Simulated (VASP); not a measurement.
# Calculated records

**A slab model of Au(110)**

The cell holds 6 atoms: 6 Au. Its edges and angles: a = 4.080 Å, b = 2.885 Å, c = 25.212 Å, α = 90.0°, β = 90.0°, γ = 90.0°. Vacuum lies along c.

```xyz
6
Lattice="4.0800 0.0000 0.0000 0.0000 2.8850 0.0000 0.0000 0.0000 25.2125" Properties=species:S:1:pos:R:3
Au    2.0400    1.4425    9.0000
Au    0.0000    0.0000   10.4425
Au    2.0400    1.4425   11.8850
Au    0.0000    0.0000   13.3275
Au    2.0400    1.4425   14.7700
Au    0.0000    0.0000   16.2125
```

| Item | Value |
| --- | --- |
| method | PBE; plane waves and PAW (Au) (and 1 further level or step) |
| program | VASP 6.6.1 |
| settings of one run | field 0.1, PAW datasets (Au), PAW release PBE 64, 12×18×1 k-mesh, ENCUT 300 eV, ISMEAR -1, SIGMA 0.1 eV |
| notes | The cell in the plane was kept as given and was not relaxed here. |
| work function of the clean slab | 4.97 eV |
| polarisability per area of the slab or monolayer | 0.786 Å |

The work function is 4.97 eV at both faces. Spin-orbit coupling is left out, which matters for the heavy elements here.

Measured cost of this study's runs, whether or not they are used above (VASP, PBE, Au, 6 atoms, k-mesh 12×18×1, cutoff 300 eV), all on 2 MPI ranks of Intel Xeon 6975P-C (Granite Rapids), shared host:

| run | runs | wall time |
| --- | --- | --- |
| SCF, bands and DOS | 1 | 98 s |
| SCF | 3 | 60 to 67 s each |

[Lines on the potential files, build, host, timing and source positions are cut from VASP's logs without a mark.]

[Logs are printed without paths, hosts, clocks, repeated set-up lines and the standing remarks that a program may print on its own settings, such as how far it seeks lower states.]

[Hosts, paths, dates, database ids (printed as entryN), source tags and the programs' standing remarks are cut or masked in the printed files.]

[Runs that stopped without an error message from VASP are left out.]

[In band tables of VASP the shares of atoms and orbitals are scaled to a sum of 1 inside the atoms' spheres.]
